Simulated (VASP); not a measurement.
# B9CN9O2 in VASP: further runs

The runs below take B9CN9O2 through single point, with PBEsol.

All numbers are computed with VASP 6.6.1; they aren't measurements. Logs are shortened: lines on timing, memory, paths and dates and some standing lists are left out, and cuts for length are marked.

### Step 1. Starting point

The cell holds a slab with vacuum, 21 atoms: a = 7.530 Å, b = 7.530 Å, c = 11.000 Å, α = 90.00°, β = 90.00°, γ = 120.00°.

The cell was built by a generator and needn't be a form met in nature.

### Step 2. Single point, PBEsol

File INCAR:

```
SYSTEM = B9CN9O2
PREC = Accurate ; ENCUT = 520
EDIFF = 1E-7 ; ISMEAR = 0
SIGMA = 0.05 ; LREAL = Auto
LASPH = .True. ; NELM = 100
ALGO = Fast ; ISIF = 2
LWAVE = .False. ; LCHARG = .True.
GGA = PS ; LELF = .True.
LVHAR = .True. ; NBANDS = 60
```

File KPOINTS:

```
Automatic mesh
0
Gamma
  2 2 1
  0 0 0
```

File POSCAR:

```
B9CN9O2
1.0
    7.5300000000      0.0000000000      0.0000000000
   -3.7650000000      6.5211710000      0.0000000000
    0.0000000000      0.0000000000     11.0000000000
B N C O
9 9 1 2
Direct
    0.0016719591     -0.0076874230      0.0759608182
    0.0016284873      0.3254952216      0.0756839091
    0.0016090866      0.6587695676      0.0759613636
    0.3349350341     -0.0077588826      0.0759890909
    0.3348951595      0.3254962951      0.0758428182
    0.3347798527      0.6586810866      0.0761380000
    0.6684255867     -0.0076293046      0.0761124545
    0.6682876844      0.3255036557      0.0758252727
    0.6682652163      0.6587014817      0.0760151818
    0.2238323276      0.1032938716      0.0757653636
    0.2238189658      0.4366137615      0.0755767273
    0.2238328493      0.7699488328      0.0761007273
    0.5571651047      0.1032816039      0.0759365455
    0.5571708749      0.4366105413      0.0756867273
    0.5571782992      0.7699512864      0.0768077273
    0.8905150021      0.1033078262      0.0755059091
    0.8904983488      0.4366221956      0.0757650909
    0.8904884864      0.7699437724      0.0762433636
    0.6562528497      0.7475795375      0.3902497273
    0.7957987284      0.9145998472      0.3908382727
    0.5168041807      0.5804997293      0.3901770909
```

Potentials or basis: VASP PAW PBE potentials, release 64 (B, N, C, O).

Launch:

```console
$ cat potpaw_PBE.64/B/POTCAR potpaw_PBE.64/N/POTCAR potpaw_PBE.64/C/POTCAR potpaw_PBE.64/O/POTCAR > POTCAR
$ mpirun -np 1 vasp_std > vasp.out
```

OUTCAR:

```text
SYSTEM = B9CN9O2
   PREC = Accurate
   ENCUT = 520
   EDIFF = 1E-7
   ISMEAR = 0
   LREAL = Auto
   LASPH = .True.
   NELM = 100
   ISIF = 2
   GGA = PS

 ion  position               nearest neighbor table
   1  0.002  0.992  0.076-  16 1.45  10 1.45  18 1.45
   2  0.002  0.325  0.076-  16 1.45  11 1.45  17 1.45
   3  0.002  0.659  0.076-  17 1.45  12 1.45  18 1.45
   4  0.335  0.992  0.076-  10 1.45  13 1.45  12 1.45
   5  0.335  0.325  0.076-  11 1.45  10 1.45  14 1.45
   6  0.335  0.659  0.076-  11 1.45  12 1.45  15 1.45
[... 10 lines left out ...]
  17  0.890  0.437  0.076-   3 1.45   8 1.45   2 1.45
  18  0.890  0.770  0.076-   9 1.45   3 1.45   1 1.45
  19  0.656  0.748  0.390-  21 1.17  20 1.17
  20  0.796  0.915  0.391-  19 1.17
  21  0.517  0.580  0.390-  19 1.17

  LATTYP: Found a hexagonal cell.
 ALAT       =     7.5300000000
 C/A-ratio  =     1.4608233732

  Lattice vectors:

 A1 = (   7.5300000000,   0.0000000000,   0.0000000000)
 A2 = (  -3.7650000000,   6.5211710000,   0.0000000000)
 A3 = (   0.0000000000,   0.0000000000,  11.0000000000)

Analysis of symmetry for initial positions (statically):
=====================================================================
 Subroutine PRICEL returns:
 Original cell was already a primitive cell.

 Routine SETGRP: Setting up the symmetry group for a
 hexagonal supercell.

 Subroutine GETGRP returns: Found  1 space group operations
 (whereof  1 operations were pure point group operations)
 out of a pool of 24 trial point group operations.

The static configuration has the point symmetry C_1 .

Analysis of symmetry for dynamics (positions and initial velocities):
=====================================================================
 Subroutine PRICEL returns:
 Original cell was already a primitive cell.

 Routine SETGRP: Setting up the symmetry group for a
 hexagonal supercell.

 Subroutine GETGRP returns: Found  1 space group operations
 (whereof  1 operations were pure point group operations)
 out of a pool of 24 trial point group operations.

The dynamic configuration has the point symmetry C_1 .

 Subroutine INISYM returns: Found  1 space group operations
 (whereof  1 operations are pure point group operations),
 and found     1 'primitive' translations

----------------------------------------------------------------------------------------

                                     Primitive cell

  volume of cell :     540.1486

  direct lattice vectors                    reciprocal lattice vectors
     7.530000000  0.000000000  0.000000000     0.132802125  0.076673346  0.000000000
    -3.765000000  6.521171000  0.000000000     0.000000000  0.153346692  0.000000000
     0.000000000  0.000000000 11.000000000     0.000000000  0.000000000  0.090909091

  length of vectors
     7.530000000  7.529999748 11.000000000     0.153346687  0.153346692  0.090909091

  position of ions in fractional coordinates (direct lattice)
     0.001671959  0.992312577  0.075960818
     0.001628487  0.325495222  0.075683909
     0.001609087  0.658769568  0.075961364
     0.334935034  0.992241117  0.075989091
     0.334895160  0.325496295  0.075842818
     0.334779853  0.658681087  0.076138000
[... 13 lines left out ...]
     0.795798728  0.914599847  0.390838273
     0.516804181  0.580499729  0.390177091

  ion indices of the primitive-cell ions
   primitive index   ion index
                 1           1
                 2           2
                 3           3
                 4           4
                 5           5
                 6           6
[... 13 lines left out ...]
                20          20
                21          21

----------------------------------------------------------------------------------------

 KPOINTS: Automatic mesh

Automatic generation of k-mesh.
 Grid dimensions read from file:
 generate k-points for:    2    2    1

 Generating k-lattice:

  Cartesian coordinates                     Fractional coordinates (reciprocal lattice)
     0.066401062  0.038336673  0.000000000     0.500000000  0.000000000  0.000000000
     0.000000000  0.076673346  0.000000000     0.000000000  0.500000000  0.000000000
     0.000000000  0.000000000  0.090909091     0.000000000  0.000000000  1.000000000

  Length of vectors
     0.076673343  0.076673346  0.090909091

  Shift w.r.t. Gamma in fractional coordinates (k-lattice)
     0.000000000  0.000000000  0.000000000

 Subroutine IBZKPT returns following result:
 ===========================================

 Found      4 irreducible k-points:

 Following reciprocal coordinates:
            Coordinates               Weight
  0.000000  0.000000  0.000000      1.000000
  0.500000 -0.000000  0.000000      1.000000
  0.000000  0.500000  0.000000      1.000000
  0.500000  0.500000  0.000000      1.000000
   k-points           NKPTS =      4   k-points in BZ     NKDIM =      4   number of bands    NBANDS=     60
   number of dos      NEDOS =    301   number of ions     NIONS =     21
   total plane-waves  NPLWV = 263424
   dimension x,y,z NGX =    56 NGY =   56 NGZ =   84
   dimension x,y,z NGXF=   112 NGYF=  112 NGZF=  168
   ions per type =               9   9   1   2
   NGX,Y,Z   is equivalent  to a cutoff of  12.36, 12.36, 12.70 a.u.
   NGXF,Y,Z  is equivalent  to a cutoff of  24.73, 24.73, 25.39 a.u.
 SYSTEM =  B9CN9O2
   PREC   = accura    normal or accurate (medium, high low for compatibility)
   ISTART =      0    job   : 0-new  1-cont  2-samecut
   ICHARG =      2    charge: 1-file 2-atom 10-const
   ISPIN  =      1    spin polarized calculation?
   LNONCOLLINEAR =      F non collinear calculations
   LSORBIT =      F    spin-orbit coupling
   LASPH  =      T    aspherical Exc in radial PAW
   ENCUT  =  520.0 eV  38.22 Ry    6.18 a.u.  14.00 14.00 20.45*2*pi/ulx,y,z
   NELM   =    100;   NELMIN=  2; NELMDL= -5     # of ELM steps
   EDIFF  = 0.1E-06   stopping-criterion for ELM
   LREAL  =      T    real-space projection
   EDIFFG = 0.1E-05   stopping-criterion for IOM
   NSW    =      0    number of steps for IOM
   IBRION =     -1    ionic relax: 0-MD 1-quasi-New 2-CG
   NFREE  =      0    steps in history (QN), initial steepest desc. (CG)
   ISIF   =      2    stress and relaxation
   ISYM   =      2    0-nonsym 1-usesym 2-fastsym
   POTIM  = 0.5000    time-step for ionic-motion
   TEBEG  =    0.0;   TEEND  =   0.0 temperature during run
   PSTRESS=    0.0 pullay stress
   NELECT =      88.0000    total number of electrons
   NUPDOWN=      -1.0000    fix difference up-down
   EMIN   =  10.00;   EMAX   =-10.00  energy-range for DOS
   EFERMI =   0.00;   METHOD = LEGACY
   ISMEAR =     0;   SIGMA  =   0.05  broadening in eV -4-tet -1-fermi 0-gaus
   EFERMI_NEDOS =   21; number of points for ismear=-14 and -15
   IALGO  =     68    algorithm
   IMIX   =      4    mixing-type and parameters
     AMIX     =   0.40;   BMIX     =  1.00
     AMIX_MAG =   1.60;   BMIX_MAG =  1.00
  volume/ion in A,a.u.               =      25.72       173.58
  Fermi-wavevector in a.u.,A,eV,Ry     =   0.894124  1.689650 10.877294  0.799459
  Thomas-Fermi vector in A             =   2.016289
   LORBIT       =      0    0 simple, 1 ext, 2 COOP (PROOUT), +10 PAW based schemes
   GGA     = PS    functional components
   LHFCALC =     F    Hartree Fock is set to
   AEXX    =    0.0000 exact exchange contribution
   IVDW    =     0    specifies the selected vdW correction
   LEPSILON=     F    determine dielectric tensor
   LRPA    =     F    only Hartree local field effects (RPA)
 non-spin polarized calculation
 RMM-DIIS sequential band-by-band and
 Gauss-broadening in eV      SIGMA  =   0.05
  energy-cutoff  :      520.00
  volume of cell :      540.15
 maximum number of plane-waves:     14526
   NGX = 29   NGY = 29   NGZ = 41

 number of electron      88.0000002 magnetization

 Free energy of the ion-electron system (eV)
  ---------------------------------------------------
  ext. energy  EPLUGINS =         0.00000000
  ---------------------------------------------------
  free energy    TOTEN  =      -188.21807089 eV

  energy without entropy =     -188.21807089  energy(sigma->0) =     -188.21807089

 E-fermi :  -2.7341     XC(G=0):  -4.5967

 val. band max:       -3.0613356191   @ k =   0.0000   0.0000   0.0000
 cond. band min:       1.3179354555   @ k =   0.0000   0.0000   0.0000
 fundamental gap:      4.3792710746
 Fermi energy:        -2.7341126661

 k-point     1 :       0.0000    0.0000    0.0000
  band No.  band energies     occupation
      1     -26.2669      2.00000
      2     -25.2651      2.00000
      3     -20.6537      2.00000
      4     -18.7229      2.00000
      5     -18.7171      2.00000
      6     -18.7091      2.00000
[... 48 lines left out ...]
     55       3.9577      0.00000
     56       3.9637      0.00000

 k-point     2 :       0.5000   -0.0000    0.0000
  band No.  band energies     occupation
      1     -26.2668      2.00000
      2     -25.2652      2.00000
      3     -20.1321      2.00000
      4     -20.1218      2.00000
      5     -19.1431      2.00000
      6     -19.1397      2.00000
[... 48 lines left out ...]
     55       3.8791      0.00000
     56       4.0349      0.00000

 k-point     3 :       0.0000    0.5000    0.0000
  band No.  band energies     occupation
      1     -26.2668      2.00000
      2     -25.2652      2.00000
      3     -20.1346      2.00000
      4     -20.1193      2.00000
      5     -19.1426      2.00000
      6     -19.1403      2.00000
[... 48 lines left out ...]
     55       3.9247      0.00000
     56       3.9908      0.00000

 k-point     4 :       0.5000    0.5000    0.0000
  band No.  band energies     occupation
      1     -26.2668      2.00000
      2     -25.2652      2.00000
      3     -20.1277      2.00000
      4     -20.1263      2.00000
      5     -19.1437      2.00000
      6     -19.1391      2.00000
[... 48 lines left out ...]
     55       3.8171      0.00000
     56       4.1059      0.00000
 [bands above 56 left out]

------------------------ aborting loop because EDIFF is reached ----------------------------------------

  FORCE on cell =-STRESS in cart. coord.  units (eV):
  Direction    XX          YY          ZZ          XY          YZ          ZX
  --------------------------------------------------------------------------------------
  -------------------------------------------------------------------------------------
  Total       -2.1395737     -0.9259021     -0.2370076      0.5395191      0.0093291     -0.0186072
  in kB       -6.3463584     -2.7463913     -0.7030069      1.6003102      0.0276719     -0.0551922
  external PRESSURE =      -3.2652522 kB  Pullay stress =       0.0000000 kB

 VOLUME and BASIS-vectors are now :
 -----------------------------------------------------------------------------
  energy-cutoff  :      520.00
  volume of cell :      540.15
      direct lattice vectors                 reciprocal lattice vectors
     7.530000000  0.000000000  0.000000000     0.132802125  0.076673346  0.000000000
    -3.765000000  6.521171000  0.000000000     0.000000000  0.153346692  0.000000000
     0.000000000  0.000000000 11.000000000     0.000000000  0.000000000  0.090909091

 POSITION                                       TOTAL-FORCE (eV/Angst)
 -----------------------------------------------------------------------------------
     -3.72347      6.47104      0.83557         0.000933      0.004225      0.007314
     -1.21323      2.12261      0.83252         0.003208     -0.004038      0.002225
     -2.46815      4.29595      0.83557         0.005285      0.004301      0.004746
     -1.21373      6.47057      0.83588        -0.003674     -0.001407      0.000688
      1.29627      2.12262      0.83427         0.002968     -0.001021      0.005823
      0.04096      4.29537      0.83752        -0.003632     -0.000239      0.007568
[... 13 lines left out ...]
      2.54890      5.96426      4.29922         0.245150      0.645792     -0.000220
      1.70595      3.78554      4.29195        -0.249063     -0.644338     -0.000162
 -----------------------------------------------------------------------------------
    total drift:                                0.002421     -0.006177     -0.001502

  FREE ENERGIE OF THE ION-ELECTRON SYSTEM (eV)
  ---------------------------------------------------
  free  energy   TOTEN  =      -188.2180708924 eV

  energy  without entropy=     -188.2180708924  energy(sigma->0) =     -188.21807089
```

Run time: 3 min. Hardware: 1 thread of AMD EPYC 9R45 (Zen 5), shared host; peak memory 0.59 GiB.

What came out:

| Item | Value |
| --- | --- |
| Free energy | -188.2181 eV |
| Largest force | 0.691 eV/Å |
| Band gap on the k mesh | 4.38 eV, direct |

Forces in eV/Å, atoms in the order of the input:
```
B    0.001  0.004  0.007
B    0.003 -0.004  0.002
B    0.005  0.004  0.005
B   -0.004 -0.001  0.001
B    0.003 -0.001  0.006
B   -0.004  0.000  0.008
B    0.003  0.002 -0.008
B   -0.007  0.001 -0.005
B   -0.001 -0.005 -0.021
N    0.000  0.000 -0.001
N    0.000  0.002  0.000
N    0.001  0.000 -0.004
N    0.002  0.001  0.003
N    0.005 -0.001 -0.005
N    0.007  0.006  0.009
N   -0.002  0.000 -0.004
N   -0.001  0.000  0.003
N   -0.005 -0.003  0.005
C   -0.001 -0.005  0.001
O    0.245  0.646  0.000
O   -0.249 -0.644  0.000
```

Levels at points of the mesh, in eV from the valence-band top:
| k point | band 40 | band 41 | band 42 | band 43 | band 44 | band 45 | band 46 | band 47 | band 48 | band 49 |
| --- | --- | --- | --- | --- | --- | --- | --- | --- | --- | --- |
| (0.00, 0.00, 0.00) | -2.55 | -1.33 | -1.33 | -0.01 | 0.00 | 4.38 | 4.59 | 4.62 | 5.48 | 5.49 |
| (0.50, 0.00, 0.00) | -1.10 | -1.08 | -1.08 | -1.07 | -0.91 | 4.70 | 5.02 | 5.33 | 5.39 | 5.41 |
| (0.00, 0.50, 0.00) | -1.10 | -1.08 | -1.07 | -1.07 | -0.91 | 4.71 | 4.98 | 5.30 | 5.40 | 5.41 |
| (0.50, 0.50, 0.00) | -1.10 | -1.09 | -1.07 | -1.07 | -0.91 | 4.71 | 5.06 | 5.28 | 5.39 | 5.41 |

Caveat: the k mesh is coarse (spacing up to 0.48 Å⁻¹), so the values aren't converged; the standard files for N, O and F lose accuracy on very short bonds; the PAW data sets were made with another functional, which shifts forces and pressure a little. A hybrid or GW would open this gap; PBEsol tends to underestimate it.

### Step 3. Single point, PBEsol

File INCAR:

```
SYSTEM = B9CN9O2
ALGO = Fast ; EDIFF = 1E-6
ENCUT = 520 ; GGA = PS
ISIF = 2 ; ISMEAR = 0
LASPH = .TRUE. ; LCHARG = .FALSE.
LREAL = Auto ; LWAVE = .FALSE.
NBANDS = 60 ; NELM = 100
PREC = Accurate ; SIGMA = 0.05
```

File KPOINTS:

```
k-points
0
G
  2 2 1
  0 0 0
```

File POSCAR:

```
B9CN9O2
1.0
    7.5300000000      0.0000000000      0.0000000000
   -3.7650000000      6.5211710000      0.0000000000
    0.0000000000      0.0000000000     11.0000000000
B N C O
9 9 1 2
Direct
    0.0016959516     -0.0076702482      0.0759955455
    0.0016298825      0.3254972151      0.0757100000
    0.0016142615      0.6587576066      0.0759658182
    0.3349442525     -0.0077481483      0.0759764545
    0.3349082658      0.3254956817      0.0758058182
    0.3348112781      0.6587011750      0.0761018182
    0.6683922992     -0.0076573671      0.0760902727
    0.6682733157      0.3255022756      0.0758361818
    0.6682284833      0.6586933543      0.0760470000
    0.2238363131      0.1032978586      0.0756954545
    0.2238211016      0.4366159084      0.0756163636
    0.2238295799      0.7699476060      0.0761010000
    0.5571644873      0.1032832907      0.0759162727
    0.5571667786      0.4366108480      0.0756568182
    0.5571764194      0.7699509797      0.0766662727
    0.8905118434      0.1033023057      0.0755960909
    0.8905003860      0.4366198954      0.0757554545
    0.8904933700      0.7699453058      0.0763845455
    0.7118084938      0.7475795375      0.3902497273
    0.8513543725      0.9145998472      0.3908382727
    0.5723596920      0.5804997293      0.3901770909
```

Potentials or basis: VASP PAW PBE potentials, release 64 (B, N, C, O).

Launch:

```console
$ cat potpaw_PBE.64/B/POTCAR potpaw_PBE.64/N/POTCAR potpaw_PBE.64/C/POTCAR potpaw_PBE.64/O/POTCAR > POTCAR
$ mpirun -np 1 vasp_std > vasp.out
```

Run time: 2.8 min. Hardware: 1 thread of AMD EPYC 9R45 (Zen 5), shared host; peak memory 0.58 GiB.

It converged, with:

| Item | Value |
| --- | --- |
| Free energy | -188.2162 eV |
| Largest force | 0.690 eV/Å |
| Band gap on the k mesh | 4.38 eV, direct |

Forces in eV/Å, atoms in the order of the input:
```
B    0.005  0.010  0.012
B    0.007 -0.003  0.002
B    0.012  0.008  0.006
B   -0.004 -0.004  0.001
B    0.006  0.000  0.007
B   -0.004  0.003  0.011
B    0.000 -0.002 -0.012
B   -0.013  0.000 -0.007
B   -0.009 -0.011 -0.027
N   -0.001 -0.002 -0.002
N   -0.001  0.001  0.001
N    0.000 -0.001 -0.007
N    0.004  0.002  0.004
N    0.007 -0.002 -0.012
N    0.011  0.008  0.007
N   -0.003  0.000 -0.004
N   -0.002  0.000  0.007
N   -0.008 -0.007  0.008
C    0.002 -0.004  0.006
O    0.244  0.646  0.001
O   -0.251 -0.642 -0.003
```

Levels at points of the mesh, in eV from the valence-band top:
| k point | band 42 | band 43 | band 44 | band 45 | band 46 | band 47 |
| --- | --- | --- | --- | --- | --- | --- |
| (0.00, 0.00, 0.00) | -1.33 | -0.01 | 0.00 | 4.38 | 4.60 | 4.62 |
| (0.50, 0.00, 0.00) | -1.07 | -1.07 | -0.91 | 4.69 | 5.02 | 5.34 |
| (0.00, 0.50, 0.00) | -1.07 | -1.07 | -0.91 | 4.71 | 4.98 | 5.29 |
| (0.50, 0.50, 0.00) | -1.07 | -1.07 | -0.91 | 4.71 | 5.05 | 5.28 |

Caveat: the k mesh is coarse (spacing up to 0.48 Å⁻¹), so the values aren't converged; the standard files for N, O and F lose accuracy on very short bonds; the PAW data sets were made with another functional, which shifts forces and pressure a little. A hybrid or GW would open this gap; PBEsol tends to underestimate it.

(Continued in part 2 of 3.)
